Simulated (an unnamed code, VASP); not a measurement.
# Cross-check of HfS2 between VASP and the unnamed code, part 2 of 2

Aim: how closely do two programs agree when they are given the same cell, functional and k mesh? Of the first pair: The structure shown is the start of the unnamed-code relaxation below; VASP solves that cell, so the two are compared at the walk's first step.

VASP 6.6.1 and the unnamed code.

So far: The starting structure; the unnamed code: relaxation, PBE with D3(BJ); VASP: single point, PBE with D3(BJ), start cell, pair 1.

## Step 3: VASP: single point, PBE with D3(BJ), start cell, pair 1 (continued)

Level of this step: PBE with D3(BJ); plane waves and PAW (S, Hf_pv) (VASP).

Numbers of over 12 decimals in the logs are rounded to 6 here.

Parts of OUTCAR (step 3):

```text
ion  position               nearest neighbor table
   1  0.333  0.667  0.000-   3 2.55   3 2.55   3 2.55
   2  0.667  0.333  0.496-   3 2.55   3 2.55   3 2.55
   3  0.000  0.000  0.248-   2 2.55   1 2.55   2 2.55   2 2.55   1 2.55   1 2.55

  LATTYP: Found a hexagonal cell.
 ALAT       =     3.6300000000
 C/A-ratio  =     1.6115702479

 Subroutine GETGRP returns: Found 12 space group operations
 (whereof  6 operations were pure point group operations)

The static configuration has the point symmetry C_3v.
 The point group associated with its full space group is D_3d.

 Found     35 irreducible k-points:

   k-points           NKPTS =     35   k-points in BZ     NKDIM =     35   number of bands    NBANDS=     17

   dimension x,y,z NGX =    24 NGY =   24 NGZ =   40
   dimension x,y,z NGXF=    48 NGYF=   48 NGZF=   80

   ENCUT  =  400.0 eV  29.40 Ry    5.42 a.u.   5.92  5.92  9.54*2*pi/ulx,y,z

   NELECT =      22.0000    total number of electrons

 k-points in reciprocal lattice and weights: Automatic mesh
   0.00000000  0.00000000  0.00000000       0.004
   0.12500000  0.00000000  0.00000000       0.023
   0.25000000  0.00000000  0.00000000       0.023
   0.37500000  0.00000000  0.00000000       0.023
   0.50000000  0.00000000  0.00000000       0.012
   0.12500000  0.12500000  0.00000000       0.023
   0.25000000  0.12500000  0.00000000       0.047
   0.37500000  0.12500000  0.00000000       0.047
   0.25000000  0.25000000  0.00000000       0.023
[...]
0.25000000  0.25000000  0.50000000       0.023
   0.37500000  0.25000000  0.50000000       0.023

 average (electrostatic) potential at core
       1 -87.1621       2 -87.1621       3 -39.2324

 E-fermi :   3.8837

 k-point     1 :       0.0000    0.0000    0.0000
  band No.  band energies     occupation
    ...
      7       0.5820      2.00000
      8       0.5820      2.00000
      9       3.2512      2.00000
     10       3.2512      2.00000
     11       3.3849      2.00000
     12       5.3120      0.00000
     13       5.3120      0.00000
     14       5.9007      0.00000
     15       8.6746      0.00000
     16       8.6746      0.00000
    ...

 k-point     2 :       0.1250    0.0000    0.0000
  band No.  band energies     occupation
    ...
      7       0.3895      2.00000
      8       0.6732      2.00000
      9       2.2201      2.00000
     10       2.8513      2.00000
     11       3.3575      2.00000
     12       5.2842      0.00000
     13       5.7916      0.00000
     14       6.1771      0.00000
     15       8.3097      0.00000
     16       8.6707      0.00000
    ...

 k-point     3 :       0.2500    0.0000    0.0000
  band No.  band energies     occupation
    ...
      7       0.1267      2.00000
      8       0.6567      2.00000
      9       0.8500      2.00000
     10       2.2912      2.00000
     11       2.8458      2.00000
     12       4.9313      0.00000
     13       6.5209      0.00000
     14       6.7630      0.00000
     15       8.8173      0.00000
     16       8.9427      0.00000
    ...

 Edisp (eV)   -0.99145

  Total      -0.76902    -0.76902    -0.51647     0.00000    -0.00000     0.00000
  in kB     -18.45649   -18.45649   -12.39523     0.00000    -0.00000     0.00000
  external pressure =      -16.44 kB  Pullay stress =        0.00 kB

  energy-cutoff  :      400.00
  volume of cell :       66.76
      direct lattice vectors                 reciprocal lattice vectors
     3.630000000  0.000000000  0.000000000     0.275482094  0.159049672  0.000000000
    -1.815000000  3.143672000  0.000000000     0.000000000  0.318099344  0.000000000
     0.000000000  0.000000000  5.850000000     0.000000000  0.000000000  0.170940171

 POSITION                                       TOTAL-FORCE (eV/Angst)
 -----------------------------------------------------------------------------------
      0.00000      2.09578      0.00000        -0.000000     -0.000000      0.084797
      1.81500      1.04789      2.90000         0.000000      0.000000     -0.084797
      0.00000      0.00000      1.45000         0.000000     -0.000000     -0.000000
 -----------------------------------------------------------------------------------
    total drift:                               -0.000000     -0.000000     -0.000031

  FREE ENERGIE OF THE ION-ELECTRON SYSTEM (eV)
  ---------------------------------------------------
  free  energy   TOTEN  =       -23.8767095073 eV

  energy  without entropy=      -23.8767095073  energy(sigma->0) =      -23.87670951

 total charge
# of ion       s       p       d       tot
------------------------------------------
    1        1.342   2.426   0.000   3.768
    2        1.342   2.426   0.000   3.768
    3        0.310   6.520   1.431   8.260
--------------------------------------------------
tot          2.994  11.371   1.431  15.796

[... 3 further parts left out ...]
```

The run ends at a pressure of -1.64 GPa, with forces up to 0.085 eV/Å.

## Step 4: Differences

Known differences besides the potentials themselves: fixed occupations in the unnamed code, narrow Gaussian smearing in VASP; the data sets hold 38 valence electrons in the unnamed code (on its default PAW (the set named soft_2) files) and 22 in VASP; the cutoff is 420 eV in the unnamed code and 400 eV in VASP. Total energies have different zeros and are not compared.

Forces (eV/Å; atoms numbered as in POSCAR):

| atom | unnamed code x, y, z | VASP x, y, z |
| --- | --- | --- |
| S1 | 0.000, 0.000, 0.021 | 0.000, 0.000, 0.085 |
| S2 | 0.000, 0.000, -0.021 | 0.000, 0.000, -0.085 |
| Hf3 | 0.000, 0.000, 0.000 | 0.000, 0.000, 0.000 |

The forces differ by 30 meV/Å r.m.s., where the r.m.s. force is 0.010 eV/Å in the unnamed code and 0.040 eV/Å in VASP: the atoms lie near their places of rest in the unnamed code, so a percentage would say little (all taken over all components).

## Step 5: unnamed code: relaxation, PBE with D3(BJ)

This run makes the geometry at which the two programs are then compared. The cell compared in this pair holds 65.63 Å³, against 66.76 Å³ for the pair before.

The structure compared here is the end of the unnamed-code relaxation.

This is the run of step 2 again, met here at its other cell.

## Step 6: VASP: single point, PBE with D3(BJ), cell relaxed in part, pair 2

The same cell, functional and mesh now go to VASP, with its own data sets.

The input, INCAR:

```
SYSTEM = HfS2
PREC = Accurate
ENCUT = 500
EDIFF = 1E-06
NELM = 120
ISMEAR = 0
SIGMA = 0.01
LREAL = .FALSE.
ALGO = Normal
GGA = PE
IVDW = 12
NBANDS = 17
LASPH = .TRUE.
LORBIT = 11
LWAVE = .FALSE.
LCHARG = .FALSE.
ISIF = 2
GGA_COMPAT = .FALSE.
EFERMI = MIDGAP
```

The input, POSCAR:

```
HfS2
1.0
    3.6300000000      0.0000000000      0.0000000000
   -1.8150000000      3.1436722157      0.0000000000
    0.0000000000      0.0000000000      5.7511030299
S Hf
2 1
Direct
    0.3333333333      0.6666666667      0.9965146475
    0.6666666667      0.3333333333      0.4992118483
    0.0000000000      0.0000000000      0.2478632479
```

The input, KPOINTS:

```
Automatic mesh
0
Gamma
8 8 4
0 0 0
```

Potentials, in the order of the species: S and Hf_pv (PBE family, release 64).

Command:

```bash
mpirun -np 1 vasp_std
```

What it wrote:

```text
[... set-up lines as in an earlier step ...]
 entering main loop
       N       E                     dE             d eps       ncg     rms          rms(c)
DAV:   1     0.891196062527E+02    0.89120E+02   -0.10943E+04  1190   0.112E+03
DAV:   2    -0.197279914245E+02   -0.10885E+03   -0.10598E+03  1541   0.239E+02
DAV:   3    -0.246244206013E+02   -0.48964E+01   -0.48831E+01  1645   0.448E+01
DAV:   4    -0.246794715276E+02   -0.55051E-01   -0.55024E-01  1632   0.549E+00
[...]
DAV:  12    -0.228694707663E+02    0.47685E-05   -0.28314E-05  1484   0.288E-02    0.274E-02
DAV:  13    -0.228694725774E+02   -0.18110E-05   -0.50488E-06  1524   0.130E-02    0.556E-03
DAV:  14    -0.228694727309E+02   -0.15353E-06   -0.53126E-07  1004   0.445E-03
   1 F= -.23880508E+02 E0= -.23880508E+02  d E =0.000000E+00
```

OUTCAR, selected parts (step 6):

```text
 Edisp (eV)   -1.01104

  Total      -0.69874    -0.69874    -0.21527     0.00000     0.00000     0.00000
  in kB     -17.05810   -17.05810    -5.25540     0.00000     0.00000     0.00000
  external pressure =      -13.12 kB  Pullay stress =        0.00 kB

 POSITION                                       TOTAL-FORCE (eV/Angst)
 -----------------------------------------------------------------------------------
     -0.00000      2.09578      5.73106         0.000000     -0.000000      0.070685
      1.81500      1.04789      2.87102        -0.000000      0.000000     -0.070685
      0.00000      0.00000      1.42549        -0.000000      0.000000     -0.000000
 -----------------------------------------------------------------------------------
    total drift:                                0.000000      0.000000     -0.000021

  FREE ENERGIE OF THE ION-ELECTRON SYSTEM (eV)
  ---------------------------------------------------
  free  energy   TOTEN  =       -23.8805082384 eV

  energy  without entropy=      -23.8805082384  energy(sigma->0) =      -23.88050824

[... 1 part as in an earlier step ...]

[... 2 further parts left out ...]
[key lines of the parts left out:]
E-fermi :   4.1052
```

The run ends at a pressure of -1.31 GPa, with forces up to 0.071 eV/Å.

## Step 7: Side by side

What differs besides the data sets and the points named for the pairs above, as far as they apply: the data sets hold 38 valence electrons in the unnamed code (on its default PAW (the set named soft_2) files) and 22 in VASP; the cutoff is 420 eV in the unnamed code and 500 eV in VASP; the unnamed code's pressure holds a Pulay correction, VASP's none. Total energies have different zeros and are not compared.

Both answers:

| quantity | unnamed code | VASP | difference |
| --- | --- | --- | --- |
| pressure (GPa) | -0.72 | -1.31 | +0.59 |
| gap on the k mesh (eV) | 0.884 | 0.907 | -0.023 |

Forces (eV/Å; atoms numbered as in POSCAR):

| atom | unnamed code x, y, z | VASP x, y, z |
| --- | --- | --- |
| S1 | 0.000, 0.000, 0.005 | 0.000, 0.000, 0.071 |
| S2 | 0.000, 0.000, -0.005 | 0.000, 0.000, -0.071 |
| Hf3 | 0.000, 0.000, 0.000 | 0.000, 0.000, 0.000 |

The forces differ by 31 meV/Å r.m.s., where the r.m.s. force is 0.002 eV/Å in the unnamed code and 0.033 eV/Å in VASP: the atoms lie near their places of rest in the unnamed code, so a percentage would say little (all taken over all components). A gap on the mesh is an upper bound, since the band edges may lie between its points; neither run holds spin-orbit coupling, which can move the band edges of a compound of Hf.

## Step 8: Outcome

| Quantity | Value |
| --- | --- |
| r.m.s. force difference (single point, PBE with D3(BJ), start cell, pair 1) | 30 meV/Å |
| r.m.s. force difference (single point, PBE with D3(BJ), cell relaxed in part, pair 2) | 31 meV/Å |
| difference in pressure (single point, PBE with D3(BJ), cell relaxed in part, pair 2) | 0.59 GPa |

**Reading.** The r.m.s. force difference is 31 meV/Å (single point, PBE with D3(BJ), cell relaxed in part, pair 2), beyond the 12 meV/Å picked in this series as the mark of a large difference. The data sets hold unlike numbers of valence electrons (38 in the unnamed code and 22 in VASP), so part of the differences may come from the potentials. What causes the difference of the single point, PBE with D3(BJ), start cell, pair 1 pair stays open here. What causes the difference of the single point, PBE with D3(BJ), cell relaxed in part, pair 2 pair stays open here. Such differences can come from data sets, numerical settings and the points named under the comparisons, not from the functional's error against experiment.

[Lines on the potential files, build, host, timing and source positions are cut from VASP's logs without a mark.]

[Logs are printed without paths, hosts, clocks, repeated set-up lines and the standing remarks that a program may print on its own settings, such as how far it seeks lower states.]

[Hosts, paths, dates, database ids (printed as entryN), source tags and the programs' standing remarks are cut or masked in the printed files.]

[VASP runs that did not converge can be left out without a line of their own.]
